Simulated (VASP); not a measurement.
All values below come from LDA (Ceperley-Alder, Perdew-Zunger), VASP's LDA PAW potentials (set 64) (plane waves; VASP 6.6.1).

VASP ran on this input.

**POSCAR**
```
GaN
1
    0.0000000000     2.2757873510     2.2757873510
    2.2757873510     0.0000000000     2.2757873510
    2.2757873510     2.2757873510     0.0000000000
Ga N
1 1
Direct
  0.0000000000   0.0000000000   0.0000000000
  0.2500000000   0.2500000000   0.2500000000
```

File KPOINTS:
```
K-points
0
gamma
  9 9 9
0 0 0
```

### INCAR
```
ALGO=Normal
EDIFF=1E-8
EDIFFG=-0.001
ENCUT=520
IBRION=1
ISIF=2
ISMEAR=0
LASPH=.TRUE.
LCHARG=.FALSE.
LMAXMIX=4
LREAL=.FALSE.
LWAVE=.FALSE.
NELM=100
NSW=30
PREC=Accurate
SIGMA=0.05
SYSTEM=GaN
```

POTCAR, in this order: Ga_d N (LDA.64 set). Program: vasp_std.

What VASP printed:

### OUTCAR
```
 ion  position               nearest neighbor table
   1  0.000  0.000  0.000-   2 1.97   2 1.97   2 1.97   2 1.97
   2  0.250  0.250  0.250-   1 1.97   1 1.97   1 1.97   1 1.97
  LATTYP: Found a face centered cubic cell.
 ALAT       =     4.5515747020
 Subroutine PRICEL returns:
 Original cell was already a primitive cell.
 Subroutine GETGRP returns: Found 24 space group operations
The static configuration has the point symmetry T_d .
The dynamic configuration has the point symmetry T_d .
 Subroutine INISYM returns: Found 24 space group operations
 Subroutine IBZKPT returns following result:
 Found     35 irreducible k-points:

 Following reciprocal coordinates:
            Coordinates               Weight
  0.000000  0.000000  0.000000      1.000000
  0.111111  0.000000  0.000000      8.000000
  0.222222  0.000000  0.000000      8.000000
  0.333333  0.000000  0.000000      8.000000
  0.444444  0.000000  0.000000      8.000000
  0.111111  0.111111  0.000000      6.000000
  0.222222  0.111111  0.000000     24.000000
  0.333333  0.111111  0.000000     24.000000
  0.444444  0.111111  0.000000     24.000000
 -0.444444  0.111111  0.000000     24.000000
 -0.333333  0.111111  0.000000     24.000000
 -0.222222  0.111111  0.000000     24.000000
 -0.111111  0.111111  0.000000     12.000000
  0.222222  0.222222  0.000000      6.000000
  0.333333  0.222222  0.000000     24.000000
  0.444444  0.222222  0.000000     24.000000
 -0.444444  0.222222  0.000000     24.000000
 -0.333333  0.222222  0.000000     24.000000
 -0.222222  0.222222  0.000000     12.000000
  0.333333  0.333333  0.000000      6.000000
  0.444444  0.333333  0.000000     24.000000
 -0.444444  0.333333  0.000000     24.000000
 -0.333333  0.333333  0.000000     12.000000
  0.444444  0.444444  0.000000      6.000000
...
```

**OSZICAR**
```
       N       E                     dE             d eps       ncg     rms          rms(c)
DAV:   1     0.866150436706E+02    0.86615E+02   -0.97431E+03   971   0.246E+03
DAV:   2    -0.877104893671E+01   -0.95386E+02   -0.89705E+02  1058   0.361E+02
DAV:   3    -0.157535692120E+02   -0.69825E+01   -0.69443E+01  1035   0.862E+01
DAV:   4    -0.158545081136E+02   -0.10094E+00   -0.10088E+00  1046   0.111E+01
DAV:   5    -0.158560682210E+02   -0.15601E-02   -0.15601E-02  1020   0.132E+00    0.737E+00
DAV:   6    -0.139570503645E+02    0.18990E+01   -0.60424E+00  1333   0.483E+01    0.270E+00
DAV:   7    -0.139266471881E+02    0.30403E-01   -0.28272E-01   920   0.766E+00    0.167E+00
DAV:   8    -0.139036056983E+02    0.23041E-01   -0.96759E-02   970   0.375E+00    0.777E-01
DAV:   9    -0.138988722213E+02    0.47335E-02   -0.17784E-02  1260   0.295E+00    0.237E-01
DAV:  10    -0.138990950012E+02   -0.22278E-03   -0.18561E-03  1135   0.665E-01    0.123E-01
DAV:  11    -0.138989853009E+02    0.10970E-03   -0.42251E-04  1375   0.453E-01    0.196E-02
DAV:  12    -0.138989867619E+02   -0.14609E-05   -0.30696E-05   935   0.657E-02    0.485E-03
DAV:  13    -0.138989869419E+02   -0.18003E-06   -0.14013E-06  1098   0.105E-02    0.672E-03
DAV:  14    -0.138989869019E+02    0.40017E-07   -0.15524E-07   950   0.351E-03    0.356E-04
DAV:  15    -0.138989869004E+02    0.14866E-08   -0.26817E-09   500   0.110E-03
   1 F= -.13898987E+02 E0= -.13898987E+02  d E =-.138990E+02
```

### OUTCAR
```
------------------------ aborting loop because EDIFF is reached ----------------------------------------
  FORCE on cell =-STRESS in cart. coord.  units (eV):
  Direction    XX          YY          ZZ          XY          YZ          ZX
  --------------------------------------------------------------------------------------
  Total       -1.5298146     -1.5298146     -1.5298146      0.0000000      0.0000000     -0.0000000
  in kB     -103.9739012   -103.9739012   -103.9739012      0.0000000      0.0000000     -0.0000000
  external PRESSURE =    -103.9739012 kB  Pullay stress =       0.0000000 kB
  volume of cell :       23.57
      direct lattice vectors                 reciprocal lattice vectors
     0.000000000  2.275787351  2.275787351    -0.219704183  0.219704183  0.219704183
     2.275787351  0.000000000  2.275787351     0.219704183 -0.219704183  0.219704183
     2.275787351  2.275787351  0.000000000     0.219704183  0.219704183 -0.219704183
  FREE ENERGIE OF THE ION-ELECTRON SYSTEM (eV)
  ---------------------------------------------------
  free  energy   TOTEN  =       -13.8989869004 eV

  energy  without entropy=      -13.8989869004  energy(sigma->0) =      -13.89898690

 reached required accuracy - stopping structural energy minimisation
```
(Selected blocks of OUTCAR.)

OUTCAR:
```
 val. band max:        4.7105255158   @ k =   0.0000   0.0000   0.0000

 cond. band min:       6.2667497834   @ k =   0.0000   0.0000   0.0000


 Fermi energy:         4.9714250387

 k-point     1 :       0.0000    0.0000    0.0000
  band No.  band energies     occupation
      1     -10.8419      2.00000
      2      -8.8188      2.00000
      3      -8.8188      2.00000
      4      -8.8188      2.00000
      5      -8.5292      2.00000
      6      -8.5292      2.00000
      7       4.7105      2.00000
      8       4.7105      2.00000
      9       4.7105      2.00000
     10       6.2667      0.00000
     11      14.6386      0.00000
     12      14.6386      0.00000
     13      14.6386      0.00000

 k-point     2 :       0.1111    0.0000    0.0000
  band No.  band energies     occupation
      1     -10.7155      2.00000
      2      -8.8036      2.00000
      3      -8.8036      2.00000
      4      -8.7633      2.00000
      5      -8.5305      2.00000
      6      -8.5305      2.00000
      7       3.4218      2.00000
      8       4.5834      2.00000
      9       4.5834      2.00000
     10       7.2554      0.00000
     11      14.0513      0.00000
     12      14.8289      0.00000
     13      14.8289      0.00000

 k-point     3 :       0.2222    0.0000    0.0000
  band No.  band energies     occupation
      1     -10.4278      2.00000
      2      -8.7708      2.00000
      3      -8.7708      2.00000
      4      -8.5276      2.00000
      5      -8.5276      2.00000
      6      -8.5177      2.00000
      7       1.4135      2.00000
      8       4.2848      2.00000
      9       4.2848      2.00000
     10       8.3524      0.00000
     11      13.2646      0.00000
     12      15.0906      0.00000
     13      15.0906      0.00000

 k-point     4 :       0.3333    0.0000    0.0000
  band No.  band energies     occupation
      1     -10.1949      2.00000
      2      -8.7469      2.00000
      3      -8.7469      2.00000
...
```

The compound is GaN in the zinc blende structure, a metastable form; wurtzite is the usual one. This cell is one point of a volume scan, at 1.06 of the reference volume. The start is the result of an earlier pass.
